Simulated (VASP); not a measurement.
Highest phonon frequency on the path of ZnSe (zinc blende) against the volume, from finite displacements in a 3×3×3 supercell. Level of theory: LDA (Ceperley-Alder, Perdew-Zunger), VASP's LDA PAW potentials (set 64) (plane waves; VASP). The long-range dipole term is left out, so there is no LO-TO splitting near Γ. Fit ln ω as a straight line in ln V.

```csv
V (Å³/atom),ln(ω/cm⁻¹)
21.197,5.5034
21.63,5.4656
22.062,5.4398
```

**Question.** Fit the rows as the text says and predict the value at 22.495.

**Answer.** The slope is -1.59, an effective Grüneisen parameter of 1.59 for the top of the spectrum. It need not be that of a single mode, since the highest frequency can move to another wavevector or branch as the volume changes. The line misses the rows by up to 0.0038 and gives 5.4070 at 22.495. The run gave 5.4163, +0.0093 from the line.

Runs of the series that failed, ran out of time, didn't relax or are held back are left out.

The compound is ZnSe in the zinc blende structure.
